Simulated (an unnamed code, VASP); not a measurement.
# Cross-check of SiTe2 between VASP and the unnamed code, part 2 of 2

Aim: how closely do two programs agree when they are given the same cell, functional and k mesh? The cell is taken from a series of runs on this material, whose earlier steps may have relaxed, scaled, displaced or heated it; both programs get it as it stands.

VASP 6.6.1 and the unnamed code.

So far: Set-up; VASP: zone-centre phonons, PBE.

### Step 3. The unnamed code: zone-centre phonons, PBE

Level of this step: the unnamed code beside VASP: Kohn-Sham DFT, plane waves, PBE (unnamed code).

The unnamed code runs on its PAW soft_1 files.

The same cell, functional, mesh and smearing now go to the unnamed code, which takes its cutoff from its data sets.

Input file input.yaml:

```yaml
crystal:
  lattice:
    - [3.5422608276, 0.0, 0.0]
    - [-1.7711304138, 3.0986746096, 0.0]
    - [0.0, 0.0, 31.0]
  atoms:
    - { symbol: Si, position: [0.335214841, 0.670429682, 0.3225806452] }
    - { symbol: Te, position: [0.6657259128, 0.3314518256, 0.3842362492] }
    - { symbol: Te, position: [0.6657259128, 0.3314518256, 0.2609250412] }
  periodic: [true, true, false]
kpoints:
  mp_grid: { grid: [15, 15, 1] }
hamiltonian:
  xc: pbe
  pseudopotentials: { kind: paw, paw: { folder: soft_1 } }
scf:
  occupations: { method: methfessel_paxton, width: 0.2 }
output:
  eigenvalues: true
phonons:
  method: dfpt
```

On the command line:

```
$ dft run input.yaml --threads 4 --pin off --max-ram 16384MiB --backend cpu --events-out ev --progress --plain --runs-dir out
```

Numbers of over 12 decimals in the logs are rounded to 6 here.

What it wrote:

```text
Warning: crystal.symmetry: narrowed to the stabiliser of the run's FFT grids — unitary ops 4 → 2. A phonons.method: dfpt run fills in the rows of the dynamical matrix that it does not solve by its symmetry operations, which is exact only for operations that map its FFT grids onto themselves: filled in by any other, the frequencies could depend on the order in which like atoms are typed, or, by more than the grids' own error, on where the crystal sits among the grids' points. Excluded: 2 operations. The run can therefore solve more perturbations, solve them on more k-points, or both, and cost more. [rest of the remark cut]
Engine: dft, aarch64-unknown-linux-gnu
Pseudopotentials: kind: paw
Pseudopotential: Si, paw, valence charge 4, recommended cutoff 420 eV (normal), soft_1/Si.paw
Pseudopotential: Te, paw, valence charge 16, recommended cutoff 420 eV (normal), soft_1/Te.paw
Functional definition: PBE
  parameter kappa = 0.804
  parameter beta = 0.066725
  exchange = pbe_x(kappa = kappa, mu = beta*pi^2/3)
  correlation = pbe_c(beta = beta)
Crystal: 3 atoms, lattice volume = 340.266 Å³
Basis set: ecut = 420 eV, 6553 PW (Γ), exchange–correlation on 48×48×432 points (8 copies of the dense FFT grid, shifted against one another)
Bands: 22, of which v1, the nominal top of the filled ones, is band 18 counted from 1 (17 counted from 0)
Symmetry: 4 space group operations
k-points: 64 of 225 (irreducible under 2 space group operations, time reversal used)
Non-local potential: Si, projectors of the file, l = 0: 2, l = 1: 2, l = 2: 1
Non-local potential: Te, projectors of the file, l = 0: 2, l = 1: 2, l = 2: 2, l = 3: 1
PAW form: soft (Blöchl's): semilocal exchange-correlation on the pseudo side does not see the compensation charge
PAW one-centre angular grid: Si, 110 points (default); XC on 64 Gauss nodes
PAW one-centre angular grid: Te, 590 points (default); XC on 64 Gauss nodes
Initial density: superposition of atomic densities (neutral atoms: chi_scale 0, normalization atom)
Initial wavefunctions: pseudopotential atomic-orbital guess
Functional: x = pbe(κ = 0.804, μ = 0.219515), c = pbe(β = 0.066725)
iter 1 solved again at ethr=1.74e-3 eV; its pass at ethr=3.10e-3 eV (dr2=6.25e-1 eV) is discarded
SCF iter   1: F=—  HF=-14595.135308 eV  |F-HF|=—  |Δ(HF+E_count)|=         —  Δρ=8.47e-3  dr2=6.50e-1  ethr=1.74e-3  ⟨swp⟩=1.4  Hψ=13068  notcnv=0
preconditioner: auto → LDOS  [metal: Δε(μ)=0.040 eV  Ē_g=7.990 eV  σ=0.200 eV  W_gap=0.17  n_scr=18 (ndim 8)  ℏωp=8.1 eV  f_vac=0.731  D(μ)=1.54/eV (n_scr^D=8)  β→1.0]
SCF iter   2: F=—  HF=-14595.070101 eV  |F-HF|=—  |Δ(HF+E_count)|=   6.52e-2  S|Δr|=    0.00e0  Δρ=3.58e-3  dr2=2.41e-1  ethr=1.74e-3  ⟨swp⟩=4.5  Hψ=3431  notcnv=0  defer=6
SCF iter   3: F=—  HF=-14595.035599 eV  |F-HF|=—  |Δ(HF+E_count)|=   3.45e-2  S|Δr|=    0.00e0  Δρ=1.27e-3  dr2=1.46e-2  ethr=6.69e-4  ⟨swp⟩=3.5  Hψ=3309  notcnv=0  defer=9
SCF iter   4: F=—  HF=-14595.033096 eV  |F-HF|=—  |Δ(HF+E_count)|=   2.50e-3  S|Δr|=    0.00e0  Δρ=1.88e-4  dr2=1.65e-4  ethr=4.06e-5  ⟨swp⟩=3.8  Hψ=3017  notcnv=0  defer=9
SCF iter   5: F=—  HF=-14595.033182 eV  |F-HF|=—  |Δ(HF+E_count)|=   8.57e-5  S|Δr|=    0.00e0  Δρ=3.75e-5  dr2=3.13e-6  ethr=4.57e-7  ⟨swp⟩=3.7  Hψ=3088  notcnv=0  defer=9
SCF iter   6: F=—  HF=-14595.033234 eV  |F-HF|=—  |Δ(HF+E_count)|=   5.26e-5  S|Δr|=    0.00e0  Δρ=6.48e-6  dr2=2.09e-7  ethr=8.70e-9  ⟨swp⟩=3.8  Hψ=3492  notcnv=0  defer=7
SCF iter   7: F=—  HF=-14595.033234 eV  |F-HF|=—  |Δ(HF+E_count)|=   1.35e-7  S|Δr|=    0.00e0  Δρ=1.24e-6  dr2=4.15e-9  ethr=5.82e-10  ⟨swp⟩=3.0  Hψ=2925  notcnv=0  defer=7
SCF iter   8: F=—  HF=-14595.033234 eV  |F-HF|=—  |Δ(HF+E_count)|=   2.98e-8  S|Δr|=    0.00e0  Δρ=3.28e-7  dr2=3.71e-10  ethr=1.15e-11  ⟨swp⟩=3.9  Hψ=3479  notcnv=0  defer=7
SCF iter   9: F=—  HF=-14595.033234 eV  |F-HF|=—  |Δ(HF+E_count)|=   2.85e-9  S|Δr|=    0.00e0  Δρ=8.71e-8  dr2=2.41e-11  ethr=1.03e-12  ⟨swp⟩=2.9  Hψ=2929  notcnv=0  defer=7
SCF iter  10: F=-14595.033234 eV  HF=-14595.033234 eV  |F-HF|=2.51e-10  |Δ(HF+E_count)|=  8.37e-10  S|Δr|=    0.00e0  Δρ=2.57e-8  dr2=1.70e-12  ethr=1.00e-12  ⟨swp⟩=16.6  Hψ=12303  notcnv=0
SCF 1 converged in 10 iterations: F = -14595.033234 eV  dr2 = 1.70e-12
  greatest PAW one-centre occupation: 0.998 electrons in one spin orbital (limit 2), on the Te atom at site 1 (counted from 0), in its partial waves of l = 2
DFPT response loops at Γ: preconditioner auto → none (partly filled bands, converged f_vac=0.735); β = 0.50; Broyden in place of MSR1
SCF converged after 10 iterations
Stability not checked: this state was not tested for a lower state beside it, because cold or Methfessel-Paxton smearing, or corrected tetrahedra, fill the levels in a way that the test cannot read (fill_not_monotonic; see scf.lower_state_search)
Free energy (F): -14595.033234 eV
Harris-Foulkes:  -14595.033234 eV  (|F-HF|=2.51e-10)
Internal energy: -14595.030606 eV  (E = F + TS)
E sigma→0 (E₀):  -14595.032577 eV
Entropy (-TS):   -0.002628 eV (-0.876 meV/atom)
Fermi energy:    -4.787040 eV
Step filling:    the computed levels leave a gap of 0.0137 eV = 0.1 smearing widths at the electron count; against every level under it full and every level over it empty, smearing changes F+E_penalty+E_count by -3.526 meV and its σ→0 estimate by -2.869 meV
--- Per-component energies (eV) ---
  E_band       = -990.767694
  E_kinetic    = 383.026067
  E_local      = -63042.575611  (includes V_loc(G=0)·N_el)
  E_nonlocal   = 152.443952
  E_hartree    = 31278.061299
  E_xc         = -301.067579
  E_vxc        = -251.010754  (∫ρ·V_xc dr)
  E_paw        = -9850.936796  (= ΣΔE_a)
  E_vpaw       = -788.774167  (= ΣTr[D̂ρ^β])
  E_aug_tail   = 0.000219  (compensation charges beyond the density's cutoff)
  E_ewald      = 26786.017843
  E_smearing   = -0.002628  (= −TS)
  E_closure    = -0.000000  (closes the sum)
  Σ components = -14595.033234   (vs F -14595.033234, Δ=0.00e0)
--- Band table (eV; the first three rows and the last of 64) ---
  k-point 0: bands = [... 14 lower, -4.2661, -4.1181, -3.6161, -3.1021, -2.9956, -1.2069 (-1.2069°), -1.1844, -0.8199]
  k-point 1: bands = [... 14 lower, -5.0297, -4.2880, -3.6371, -3.2923, -3.1077, -1.4012 (-1.4012°), -1.0313, -0.6862]
  k-point 2: bands = [... 14 lower, -6.2509, -4.7567, -4.6826, -3.3967, -3.1372, -1.8431, -0.7261, -0.4497]
  k-point 63: bands = [... 14 lower, -8.8067, -8.2760, -6.6558, -5.8032, -4.7602, -2.6516, -0.7818, -0.6233]
  ° read free of the cell's end (the report's vacuum.weakly_bound_levels)
--- Phonons (Γ-DFPT): 9 representative perturbations + reference, on 64 of 225 k-points (Σ response iterations 33) ---
  ASR residual: 2.235e-5 → 0.000e0 eV/Å²; symmetrization residual: 1.011e-5 eV/Å²
  The last average, over the group as it would stand without the narrowing to the FFT grids, took up to 2.810e-6 eV/Å² of the zone centre's force constants
  ASR residual per site (eV/Å²): 2.23e-5 1.54e-5 1.34e-5
  Γ frequencies (cm⁻¹): 0.00 0.00 0.00 54.26 55.33 108.57 145.55 149.83 161.87
  non-analytic LO–TO correction: not included (Born effective charges unavailable; polar crystals: no LO–TO splitting at Γ)
```

Run time: 96 s. Hardware: 4 threads of Arm Neoverse V2, shared host; peak memory 1.8 GiB.

In the SCF lines HF is the Harris–Foulkes energy and dr2 the Hartree energy of the density residual, in eV; the loop may stop once dr2 is under the threshold and the program's other checks hold. Hψ counts applications of the Hamiltonian.

### Step 4. Differences

Known differences besides the potentials themselves: the unnamed code cuts the interaction across the vacuum, VASP repeats the sheet without a dipole correction; the data sets hold 36 valence electrons in the unnamed code (on its PAW soft_1 files) and 16 in VASP; the cutoff is 420 eV in the unnamed code and 500 eV in VASP. Total energies have different zeros and are not compared.

Both answers:

```
             quantity  unnamed  VASP  difference
optical mode 1 (cm⁻¹)    54.3   54.7     -0.85 %
optical mode 2 (cm⁻¹)    55.3   55.7     -0.60 %
optical mode 3 (cm⁻¹)   108.6  109.0     -0.40 %
optical mode 4 (cm⁻¹)   145.6  146.9     -0.91 %
optical mode 5 (cm⁻¹)   149.8  150.9     -0.74 %
optical mode 6 (cm⁻¹)   161.9  163.6     -1.08 %
```

Modes are paired by rising frequency, not by their patterns, so a pair may set unlike modes beside each other; they are those without the splitting of longitudinal modes. Where the cell holds vacuum, a pressure given here is an average over it and none of the material.

### Step 5. Results

```json
{
 "r.m.s. difference of the optical zone-centre modes, each program's sorted by frequency (zone-centre phonons, PBE)": "1.1 cm⁻¹",
 "difference in optical mode 6 (zone-centre phonons, PBE)": "-1.1 %"
}
```

What this shows: The r.m.s. difference of the optical zone-centre modes, each program's sorted by frequency is 1.1 cm⁻¹ (zone-centre phonons, PBE). The data sets hold unlike numbers of valence electrons (36 in the unnamed code and 16 in VASP), so part of the differences may come from the potentials. Among the rows given in per cent, the largest difference of the zone-centre phonons, PBE pair is in optical mode 6, -1.1 %. Such differences can come from data sets, numerical settings and the points named under the comparisons, not from the functional's error against experiment.

[Lines on the potential files, build, host, timing and source positions are cut from VASP's logs without a mark.]

[Logs are printed without paths, hosts, clocks, repeated set-up lines and the standing remarks that a program may print on its own settings, such as how far it seeks lower states.]

[Hosts, paths, dates, database ids (printed as entryN), source tags and the programs' standing remarks are cut or masked in the printed files.]

[VASP runs that did not converge can be left out without a line of their own.]
